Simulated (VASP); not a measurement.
# Te: the band gap up a ladder of functionals, part 4 of 6

Aim: the band gap of Te at many levels of theory on one cell, with the cost of each. The start is a cell from a database of measured crystal structures.

VASP 6.6.1, plane waves and PAW; the level of theory is named at each step.

Still holding for the runs below: Spin-orbit coupling is off here; with elements this heavy it splits and shifts levels by tenths of an eV or more.

So far, least gap on mesh and path (eV): step 2 (bands, level LDA, k 4×4×3) 0.0600; step 5 (bands, level r2SCAN, k 4×4×3) 0.296; step 6 (bands, level TB-mBJ, k 4×4×3) 0.370; step 7 (bands, level TPSS, k 4×4×3) 0.188; step 9 (bands, level HSE06, k 4×4×3) 0.590.

## (10) Bands with B3LYP, k 4×4×3

This step: B3LYP; plane waves and PAW (Te) (VASP 6.6.1).

B3LYP, with a fifth of exact exchange, was fitted to molecules.

INCAR reads:

```
SYSTEM = Te
PREC = Accurate
ENCUT = 400
EDIFF = 1E-06
NELM = 100
ISMEAR = 0
SIGMA = 0.02
LREAL = .FALSE.
ALGO = Normal
LHFCALC = .TRUE.
AEXX = 0.2
GGA = B3
AGGAX = 0.72
AGGAC = 0.81
ALDAC = 0.19
LASPH = .TRUE.
NBANDS = 15
PRECFOCK = Fast
HFRCUT = -1
LORBIT = 11
LWAVE = .FALSE.
LCHARG = .FALSE.
KPAR = 4
```

POSCAR reads:

```
Te
1.0
    4.4572000000      0.0000000000      0.0000000000
   -2.2286000000      3.8600484297      0.0000000000
    0.0000000000      0.0000000000      5.9290000000
Te
3
Direct
    0.2633000000      0.0000000000      0.3333333333
    0.0000000000      0.2633000000      0.6666666667
    0.7367000000      0.7367000000      0.0000000000
```

KPOINTS reads:

```
Automatic mesh
0
Gamma
4 4 3
0 0 0
```

KPOINTS_OPT reads:

```
Line mode
6
Line-mode
Reciprocal
  0.00000000   0.00000000   0.00000000 GAMMA
  0.50000000   0.00000000   0.00000000 M

  0.50000000   0.00000000   0.00000000 M
  0.33333333   0.33333333   0.00000000 K

  0.33333333   0.33333333   0.00000000 K
  0.00000000   0.00000000   0.00000000 GAMMA

  0.00000000   0.00000000   0.00000000 GAMMA
  0.00000000   0.00000000   0.50000000 A

  0.00000000   0.00000000   0.50000000 A
  0.50000000   0.00000000   0.50000000 L

  0.50000000   0.00000000   0.50000000 L
  0.33333333   0.33333333   0.50000000 H

  0.33333333   0.33333333   0.50000000 H
  0.00000000   0.00000000   0.50000000 A

  0.50000000   0.00000000   0.50000000 L
  0.50000000   0.00000000   0.00000000 M

  0.33333333   0.33333333   0.00000000 K
  0.33333333   0.33333333   0.50000000 H
```

The projector-augmented-wave data sets are Te (PBE family, release 64).

On the command line:

```bash
> mpirun -np 4 vasp_std
```

Numbers of over 12 decimals in the logs are rounded to 6 here.

The program printed:

```text
[banner, memory and clock lines left out]
running    4 mpi-ranks, on    1 nodes
[...]
[... a notice as in an earlier step ...]

 LDA part: xc-table for (Slater(with rela. corr.)+VWN3), standard interpolation
 found WAVECAR, reading the header
 POSCAR, INCAR and KPOINTS ok, starting setup
[...]
HFRCUT set to (new)   10.534073
 reading WAVECAR
 the WAVECAR file was read successfully
 initial charge from wavefunction
 entering main loop
       N       E                     dE             d eps       ncg     rms          rms(c)
DAV:   1    -0.108260212273E+02   -0.10826E+02   -0.16600E+00   270   0.889E+00    0.132E+01
DAV:   2    -0.108454547248E+02   -0.19433E-01   -0.48462E-02   333   0.152E+00    0.931E+00
DAV:   3    -0.108445417318E+02    0.91299E-03   -0.21667E-03   354   0.310E-01    0.593E+00
DAV:   4    -0.108439314657E+02    0.61027E-03   -0.51424E-04   361   0.138E-01    0.363E+00
DAV:   5    -0.108437619793E+02    0.16949E-03   -0.20263E-04   368   0.796E-02    0.219E+00
[...]
DAV:   7    -0.108437180741E+02    0.63052E-05   -0.17749E-05   354   0.230E-02    0.780E-01
DAV:   8    -0.108437182665E+02   -0.19246E-06   -0.51383E-06   347   0.130E-02
   1 F= -.10843718E+02 E0= -.10843718E+02  d E =-.180426E-21
 Start KPOINTS_OPT (optional k-point list driver)
k-point batch [1-9\54]
       N       E                     dE             ncg
DAV:   1     0.675567819072E+03   -0.19357E+04      270
DAV:   2    -0.139217358092E+01   -0.67696E+03      354
DAV:   3    -0.744569880574E+02   -0.73065E+02      340
DAV:   4    -0.764011395512E+02   -0.19442E+01      426
DAV:   5    -0.764194842337E+02   -0.18345E-01      361
DAV:   6    -0.764197105306E+02   -0.22630E-03      405
DAV:   7    -0.764197132556E+02   -0.27250E-05      278
DAV:   8    -0.764197133267E+02   -0.71083E-07      268
[...]
k-point batch [46-54\54]
       N       E                     dE             ncg
DAV:   1     0.568916671347E+03   -0.37412E+04      270
DAV:   2    -0.529454898938E+02   -0.62186E+03      347
DAV:   3    -0.112586143279E+03   -0.59641E+02      333
DAV:   4    -0.114326999119E+03   -0.17409E+01      419
DAV:   5    -0.114344239758E+03   -0.17241E-01      340
DAV:   6    -0.114344442054E+03   -0.20230E-03      412
DAV:   7    -0.114344444455E+03   -0.24004E-05      255
DAV:   8    -0.114344444529E+03   -0.74115E-07      268
```

It took 5.6 min on 4 MPI ranks of AMD EPYC 7R43, shared host; peak memory 0.67 GiB; 22 min of CPU time.

Parts of OUTCAR (step 10):

```text
 POSITION                                       TOTAL-FORCE (eV/Angst)
 -----------------------------------------------------------------------------------
      1.17358      0.00000      1.97633        -0.066593     -0.000000     -0.000000
     -0.58679      1.01635      3.95267         0.033296     -0.057671      0.000000
      1.64181      2.84370      0.00000         0.033296      0.057671     -0.000000
 -----------------------------------------------------------------------------------
    total drift:                               -0.000000     -0.000000     -0.000000

  FREE ENERGIE OF THE ION-ELECTRON SYSTEM (eV)
  ---------------------------------------------------
  free  energy   TOTEN  =       -10.8437182665 eV

  energy  without entropy=      -10.8437182665  energy(sigma->0) =      -10.84371827

[... 2 parts as in an earlier step ...]

[... 1 further part left out ...]
[key lines of the parts left out:]
E-fermi :   5.4450
```

The k-mesh is coarse for unscreened exact exchange, which converges slowly with it.

The electronic bands at the labelled points (eV, zero at the valence-band top; v1 is the highest filled band, c1 the lowest empty one):

```tsv
point	v4	v3	v2	v1	c1	c2	c3	c4
Γ	-3.01	-1.88	-1.88	-0.94	1.91	1.91	2.66	6.17
0.40 of the way	-3.54	-1.37	-1.03	-0.99	1.77	1.88	2.55	5.41
M	-3.90	-3.82	-1.20	-0.97	1.79	1.92	4.20	4.84
0.40 of the way	-3.78	-3.72	-1.81	-1.74	2.43	2.77	4.70	4.75
K	-3.36	-3.36	-3.12	-2.92	3.89	3.89	4.27	6.09
0.40 of the way	-3.41	-2.34	-1.88	-1.85	2.74	2.91	3.23	5.48
Γ	-3.01	-1.88	-1.88	-0.94	1.91	1.91	2.66	6.17
0.40 of the way	-2.75	-1.77	-1.72	-0.98	1.69	1.70	2.28	5.79
A	-2.93	-1.58	-1.22	-1.22	1.38	1.50	1.50	5.24
0.60 of the way	-3.59	-2.35	-2.15	-1.26	2.28	3.06	3.12	5.75
L	-3.98	-2.63	-2.28	-0.15	1.54	2.89	3.57	5.79
0.60 of the way	-4.99	-1.43	-1.02	-0.05	1.40	2.40	2.83	6.34
H	-5.45	-1.16	-0.03	-0.03	0.91	2.34	2.34	7.15
0.60 of the way	-3.72	-2.27	-1.97	-0.99	1.58	2.93	3.16	5.92
A	-2.93	-1.58	-1.22	-1.22	1.38	1.50	1.50	5.24
jump to L	-3.98	-2.63	-2.28	-0.15	1.54	2.89	3.57	5.79
0.40 of the way	-3.89	-2.10	-2.07	-1.41	2.22	2.98	3.35	5.25
M	-3.90	-3.82	-1.20	-0.97	1.79	1.92	4.20	4.84
jump to K	-3.36	-3.36	-3.12	-2.92	3.89	3.89	4.27	6.09
0.60 of the way	-4.77	-2.42	-1.26	-0.79	2.24	3.08	3.23	6.79
H	-5.45	-1.16	-0.03	-0.03	0.91	2.34	2.34	7.15
```

The electronic bands as a text plot (rows in eV, shown from -8.0 to 4.4 only):

```
    4.2 |     ++++  ++++                                  ++++
    3.6 |    +     +++++                +++             +    ++
    3.1 |          +  +++            +++ +++     ++++    +    ++
    2.6 |++++     +     +++++++      +  +  +++ ++       + +     +
    2.1 |+++++++++       ++++++++  ++++++    ++      +  +++++  +
    1.6 | +++++++          ++  ++++++    ++++  +++++++++   ++   +
    1.1 |                                    ++
    0.5 |
    0.0 |                                ******                 *
   -0.5 |                               *    * ****     *       *
   -1.0 |*********       **********   **    ***    *****   **  *
   -1.5 | ***    **        **  *******     **  ****  *** ***  * *
   -2.0 |*   *    **    ***  **    ********      *****  **   **
   -2.6 |          *  ***      ***    *****             * *  * *
   -3.1 |**   **    **** *************               ***   *  *
   -3.6 |*****  *********  *****     ****          **       **
   -4.1 | *** ****         **   **    *****      **     ***** *
   -4.6 |  ********      **       ****     *     ******* *  ** *
   -5.2 |    ************             **    ** ****       *******
   -5.7 |                                    ****        **   ***
   -6.2 |                               *****           *
   -6.7 |
   -7.2 |
   -7.7 |
         Γ      M   K        Γ    A       L   H       A|L  M|K  H
```

The gap is 0.91 eV, indirect. Against LDA that is +0.85 eV; this run took 7.0 times the core time, on fewer points of the path.

## (11) Bands with HSE03, k 4×4×3

This step: HSE03; plane waves and PAW (Te) (VASP 6.6.1).

HSE03, as typed here, screens exact exchange more strongly than HSE06 (HFSCREEN 0.3 against 0.2).

INCAR reads:

```
SYSTEM = Te
PREC = Accurate
ENCUT = 400
EDIFF = 1E-06
NELM = 100
ISMEAR = 0
SIGMA = 0.02
LREAL = .FALSE.
ALGO = Normal
LHFCALC = .TRUE.
AEXX = 0.25
GGA = PE
HFSCREEN = 0.3
LASPH = .TRUE.
NBANDS = 15
PRECFOCK = Fast
LORBIT = 11
LWAVE = .FALSE.
LCHARG = .FALSE.
KPAR = 4
```

POSCAR is that of step 10.

KPOINTS is that of step 10.

KPOINTS_OPT is that of step 10.

On the command line:

```bash
> mpirun -np 4 vasp_std
```

The program printed:

```text
[... set-up lines as in an earlier step ...]
 entering main loop
       N       E                     dE             d eps       ncg     rms          rms(c)
DAV:   1    -0.113626937982E+02   -0.11363E+02   -0.24159E+00   270   0.102E+01    0.201E+01
DAV:   2    -0.113728159497E+02   -0.10122E-01   -0.39959E-02   387   0.152E+00    0.135E+01
DAV:   3    -0.113712356162E+02    0.15803E-02   -0.14392E-03   370   0.208E-01    0.842E+00
DAV:   4    -0.113706745899E+02    0.56103E-03   -0.37853E-04   340   0.105E-01    0.508E+00
DAV:   5    -0.113705152527E+02    0.15934E-03   -0.10021E-04   354   0.552E-02    0.305E+00
DAV:   6    -0.113704711597E+02    0.44093E-04   -0.25287E-05   333   0.289E-02    0.182E+00
DAV:   7    -0.113704606760E+02    0.10484E-04   -0.71297E-06   340   0.156E-02    0.108E+00
DAV:   8    -0.113704591178E+02    0.15582E-05   -0.17881E-06   247   0.854E-03    0.647E-01
DAV:   9    -0.113704599311E+02   -0.81330E-06   -0.11165E-06   212   0.705E-03
   1 F= -.11370460E+02 E0= -.11370460E+02  d E =-.790422E-11
 Start KPOINTS_OPT (optional k-point list driver)
k-point batch [1-9\54]
       N       E                     dE             ncg
DAV:   1     0.656290620534E+03   -0.19550E+04      270
DAV:   2     0.741120880782E+01   -0.64888E+03      354
DAV:   3    -0.688067482610E+02   -0.76218E+02      333
DAV:   4    -0.710506545880E+02   -0.22439E+01      419
DAV:   5    -0.710751533513E+02   -0.24499E-01      354
DAV:   6    -0.710754308274E+02   -0.27748E-03      405
DAV:   7    -0.710754344736E+02   -0.36463E-05      264
DAV:   8    -0.710754345483E+02   -0.74617E-07      254
[...]
k-point batch [46-54\54]
       N       E                     dE             ncg
DAV:   1     0.555214281709E+03   -0.37549E+04      270
DAV:   2    -0.443815946651E+02   -0.59960E+03      354
DAV:   3    -0.107039071047E+03   -0.62657E+02      326
DAV:   4    -0.109021269584E+03   -0.19822E+01      419
DAV:   5    -0.109044239895E+03   -0.22970E-01      333
DAV:   6    -0.109044486982E+03   -0.24709E-03      398
DAV:   7    -0.109044490296E+03   -0.33139E-05      248
DAV:   8    -0.109044490374E+03   -0.78055E-07      247
```

The job ended after 6 min (4 MPI ranks; peak memory 1 GiB).

Parts of OUTCAR (step 11):

```text
 POSITION                                       TOTAL-FORCE (eV/Angst)
 -----------------------------------------------------------------------------------
      1.17358      0.00000      1.97633        -0.084133     -0.000000     -0.000000
     -0.58679      1.01635      3.95267         0.042066     -0.072861      0.000000
      1.64181      2.84370      0.00000         0.042066      0.072861     -0.000000
 -----------------------------------------------------------------------------------
    total drift:                               -0.000001     -0.000001     -0.000000

  FREE ENERGIE OF THE ION-ELECTRON SYSTEM (eV)
  ---------------------------------------------------
  free  energy   TOTEN  =       -11.3704599311 eV

  energy  without entropy=      -11.3704599311  energy(sigma->0) =      -11.37045993

[... 2 parts as in an earlier step ...]

[... 1 further part left out ...]
[key lines of the parts left out:]
E-fermi :   5.3993
```

Electronic bands along the path, in eV, zero at the valence-band top; v1 is the highest filled band, c1 the lowest empty one:

```tsv
point	v4	v3	v2	v1	c1	c2	c3	c4
Γ	-2.96	-1.82	-1.82	-0.85	1.41	1.41	2.13	5.44
0.40 of the way	-3.47	-1.36	-1.04	-0.94	1.28	1.40	2.07	4.66
M	-3.83	-3.75	-1.19	-0.94	1.27	1.41	3.45	4.35
0.40 of the way	-3.71	-3.65	-1.80	-1.71	1.90	2.28	4.02	4.20
K	-3.29	-3.29	-3.05	-2.85	3.37	3.37	3.77	5.35
0.40 of the way	-3.35	-2.29	-1.86	-1.83	2.23	2.44	2.75	4.74
Γ	-2.96	-1.82	-1.82	-0.85	1.41	1.41	2.13	5.44
0.40 of the way	-2.69	-1.71	-1.68	-0.90	1.17	1.19	1.74	5.05
A	-2.85	-1.52	-1.18	-1.18	0.86	0.95	0.95	4.49
0.60 of the way	-3.52	-2.29	-2.09	-1.22	1.75	2.57	2.60	5.02
L	-3.91	-2.57	-2.22	-0.23	1.12	2.37	3.04	5.09
0.60 of the way	-4.93	-1.43	-1.03	-0.07	0.98	1.93	2.37	5.60
H	-5.40	-1.16	-0.01	-0.01	0.46	1.87	1.87	6.41
0.60 of the way	-3.67	-2.19	-1.90	-1.00	1.11	2.40	2.64	5.18
A	-2.85	-1.52	-1.18	-1.18	0.86	0.95	0.95	4.49
jump to L	-3.91	-2.57	-2.22	-0.23	1.12	2.37	3.04	5.09
0.40 of the way	-3.82	-2.07	-2.03	-1.40	1.69	2.47	2.86	4.55
M	-3.83	-3.75	-1.19	-0.94	1.27	1.41	3.45	4.35
jump to K	-3.29	-3.29	-3.05	-2.85	3.37	3.37	3.77	5.35
0.60 of the way	-4.71	-2.37	-1.22	-0.75	1.75	2.59	2.74	6.05
H	-5.40	-1.16	-0.01	-0.01	0.46	1.87	1.87	6.41
```

The electronic bands as a text plot (rows in eV, shown from -8.0 to 3.9 only):

```
    3.7 |     ++++  ++++                                  ++++
    3.2 |           ++++                +++             +    ++
    2.7 |    +     +  +++            +++   +     ++++    +    ++
    2.2 |++++     +     +++++++      +  ++++++ ++  ++   + +     +
    1.7 |    +   ++      ++    +   ++++++   +++      +  ++ +   +
    1.2 |++++++++          ++++++++++    ++++  +++++++++  +++
    0.7 |                        ++          ++       ++        +
    0.2 |                                    **
   -0.3 |                                ***** **               *
   -0.8 |********          ******       *   *  ******   *   *  *
   -1.3 | ********       ****   ********    *******  *** **** **
   -1.8 |**       *     ********** ***     *     *****   **   * *
   -2.3 |    *     *  ***            ******        **   **   * *
   -2.8 |*          ****   **********    **          ***  *  *
   -3.3 |**** **    *******  ****    ***             *     * **
   -3.8 | **********       **  **    ******        **   ******
   -4.3 |    *           **      ****            **  ****     *
   -4.8 |  ** *************          *     **  ******    *******
   -5.3 |    *******  ***             **     ******       *******
   -5.8 |                               *   *****        *     **
   -6.3 |                                ***            *
   -6.8 |
   -7.3 |
   -7.8 |
         Γ      M   K        Γ    A       L   H       A|L  M|K  H
```

The gap is 0.46 eV, indirect. The direct gap lies only 0.013 eV higher. Against LDA that is +0.40 eV; this run took 7.5 times the core time, on fewer points of the path.

## (12) Bands with HSEsol, k 4×4×3

This step: HSEsol; plane waves and PAW (Te) (VASP 6.6.1).

HSEsol is the screened hybrid built on PBEsol.

Changes to INCAR since step 11:

```diff
@@ -11,4 +11,4 @@
 AEXX = 0.25
-GGA = PE
-HFSCREEN = 0.3
+GGA = PS
+HFSCREEN = 0.2
 LASPH = .TRUE.
```

POSCAR is that of step 11.

KPOINTS is that of step 11.

KPOINTS_OPT is that of step 11.

On the command line:

```bash
> mpirun -np 4 vasp_std
```

The program printed:

```text
[banner, memory and clock lines left out]
running    4 mpi-ranks, on    1 nodes
[...]
[... a notice as in an earlier step ...]

 LDA part: xc-table for (Slater+PW92), standard interpolation
 found WAVECAR, reading the header
 POSCAR, INCAR and KPOINTS ok, starting setup
[...]
reading WAVECAR
 the WAVECAR file was read successfully
 initial charge from wavefunction
 entering main loop
       N       E                     dE             d eps       ncg     rms          rms(c)
DAV:   1    -0.126479513633E+02   -0.12648E+02   -0.25413E+00   277   0.105E+01    0.209E+01
DAV:   2    -0.126629681473E+02   -0.15017E-01   -0.53464E-02   358   0.181E+00    0.144E+01
DAV:   3    -0.126615641724E+02    0.14040E-02   -0.20090E-03   378   0.253E-01    0.910E+00
DAV:   4    -0.126610241844E+02    0.53999E-03   -0.49215E-04   340   0.120E-01    0.553E+00
DAV:   5    -0.126608767436E+02    0.14744E-03   -0.13494E-04   326   0.635E-02    0.334E+00
DAV:   6    -0.126608369074E+02    0.39836E-04   -0.33561E-05   333   0.327E-02    0.200E+00
[...]
DAV:   8    -0.126608254801E+02    0.16992E-05   -0.23815E-06   270   0.972E-03    0.715E-01
DAV:   9    -0.126608257406E+02   -0.26053E-06   -0.13108E-06   226   0.779E-03
   1 F= -.12660826E+02 E0= -.12660826E+02  d E =-.973746E-20
 Start KPOINTS_OPT (optional k-point list driver)
k-point batch [1-9\54]
       N       E                     dE             ncg
DAV:   1     0.619835696488E+03   -0.19914E+04      270
DAV:   2    -0.336903674710E+02   -0.65353E+03      354
DAV:   3    -0.111496129076E+03   -0.77806E+02      333
DAV:   4    -0.113753609725E+03   -0.22575E+01      419
DAV:   5    -0.113778576244E+03   -0.24967E-01      340
DAV:   6    -0.113778860935E+03   -0.28469E-03      405
DAV:   7    -0.113778864600E+03   -0.36652E-05      264
DAV:   8    -0.113778864676E+03   -0.75375E-07      268
[...]
k-point batch [46-54\54]
       N       E                     dE             ncg
DAV:   1     0.516592569572E+03   -0.37935E+04      270
DAV:   2    -0.871434820178E+02   -0.60374E+03      347
DAV:   3    -0.150884230727E+03   -0.63741E+02      333
DAV:   4    -0.152893733539E+03   -0.20095E+01      412
DAV:   5    -0.152917567870E+03   -0.23834E-01      340
DAV:   6    -0.152917824308E+03   -0.25644E-03      384
DAV:   7    -0.152917827678E+03   -0.33708E-05      262
DAV:   8    -0.152917827758E+03   -0.80022E-07      240
```

Run time: 6 min. Hardware: 4 MPI ranks; peak memory 1 GiB.

From OUTCAR (step 12):

```text
 POSITION                                       TOTAL-FORCE (eV/Angst)
 -----------------------------------------------------------------------------------
      1.17358      0.00000      1.97633        -0.178027     -0.000000      0.000000
     -0.58679      1.01635      3.95267         0.089014     -0.154176     -0.000000
      1.64181      2.84370      0.00000         0.089014      0.154176      0.000000
 -----------------------------------------------------------------------------------
    total drift:                               -0.000000     -0.000000     -0.000000

  FREE ENERGIE OF THE ION-ELECTRON SYSTEM (eV)
  ---------------------------------------------------
  free  energy   TOTEN  =       -12.6608257406 eV

  energy  without entropy=      -12.6608257406  energy(sigma->0) =      -12.66082574

[... 2 parts as in an earlier step ...]

[... 1 further part left out ...]
[key lines of the parts left out:]
E-fermi :   5.2678
```

The electronic bands at the labelled points (eV, zero at the valence-band top; v1 is the highest filled band, c1 the lowest empty one):

```tsv
point	v4	v3	v2	v1	c1	c2	c3	c4
Γ	-3.00	-1.87	-1.87	-0.88	1.54	1.54	2.27	5.55
0.40 of the way	-3.54	-1.39	-1.06	-0.96	1.40	1.51	2.21	4.76
M	-3.93	-3.86	-1.22	-0.96	1.38	1.52	3.53	4.53
0.40 of the way	-3.81	-3.76	-1.84	-1.75	2.01	2.41	4.12	4.38
K	-3.39	-3.39	-3.13	-2.93	3.53	3.53	3.94	5.46
0.40 of the way	-3.42	-2.35	-1.90	-1.88	2.36	2.57	2.89	4.84
Γ	-3.00	-1.87	-1.87	-0.88	1.54	1.54	2.27	5.55
0.40 of the way	-2.73	-1.76	-1.73	-0.93	1.28	1.32	1.85	5.16
A	-2.91	-1.56	-1.22	-1.22	0.98	1.05	1.05	4.61
0.60 of the way	-3.60	-2.35	-2.14	-1.25	1.87	2.71	2.74	5.13
L	-4.01	-2.64	-2.28	-0.23	1.22	2.52	3.18	5.20
0.60 of the way	-5.04	-1.46	-1.04	-0.07	1.07	2.06	2.51	5.71
H	-5.54	-1.18	-0.01	-0.01	0.55	1.99	1.99	6.53
0.60 of the way	-3.75	-2.25	-1.94	-1.02	1.22	2.55	2.78	5.28
A	-2.91	-1.56	-1.22	-1.22	0.98	1.05	1.05	4.61
jump to L	-4.01	-2.64	-2.28	-0.23	1.22	2.52	3.18	5.20
0.40 of the way	-3.90	-2.12	-2.07	-1.44	1.80	2.60	3.00	4.66
M	-3.93	-3.86	-1.22	-0.96	1.38	1.52	3.53	4.53
jump to K	-3.39	-3.39	-3.13	-2.93	3.53	3.53	3.94	5.46
0.60 of the way	-4.84	-2.43	-1.24	-0.76	1.87	2.72	2.88	6.16
H	-5.54	-1.18	-0.01	-0.01	0.55	1.99	1.99	6.53
```

The electronic bands as a text plot (rows in eV, shown from -8.0 to 4.1 only):

```
    3.8 |     ++ +  ++++                                  ++ +
    3.3 |       +   ++++                 ++             +   +++
    2.8 |    +     +  +++            ++++  +     ++++    +    ++
    2.3 |++++     +     +++++++         ++++++ ++  ++   + +     +
    1.8 |    +   ++      ++    +   ++++++   +++      +  ++ +   +
    1.3 |+++++++++       +++++++++ +++   +++   ++++++     +++
    0.8 |                        ++         ++       +++        +
    0.3 |                                     +
   -0.2 |                                ********               *
   -0.7 |**  *             *****        *      ****     *      **
   -1.2 | ********       ****   ***** **    *****  ***** * **  *
   -1.7 |**       *     **************     **    *******  *   * *
   -2.2 |    *     *    *            ******        ***  **   ***
   -2.7 |           ****      *****     ***           *** *  *
   -3.2 |**   **    ************** ***               *     *  *
   -3.7 |  ***  ****  **   **  *     ****          **   **  **
   -4.2 | *** **           **   ***** *****      **  **** **  *
   -4.7 |  *********     **          *     *     ****    *  ** *
   -5.2 |    ************             **    ** ****       *******
   -5.7 |                                    ****        **   ***
   -6.2 |                               *****           *
   -6.7 |
   -7.2 |
   -7.7 |
         Γ      M   K        Γ    A       L   H       A|L  M|K  H
```

The gap is 0.55 eV, indirect. The direct gap lies only 0.013 eV higher. Against LDA that is +0.49 eV; this run took 7.4 times the core time, on fewer points of the path.

[end of part 4 of 6]

[Lines on the potential files, build, host, timing and source positions are cut from VASP's logs without a mark.]

[Logs are printed without paths, hosts, clocks, repeated set-up lines and the standing remarks that a program may print on its own settings, such as how far it seeks lower states.]

[Hosts, paths, dates, database ids (printed as entryN), source tags and the programs' standing remarks are cut or masked in the printed files.]

[Measured values are set beside computed ones only where the two were judged alike; some that the calculation misses by far are left out.]

[In band tables of VASP the shares of atoms and orbitals are scaled to a sum of 1 inside the atoms' spheres.]
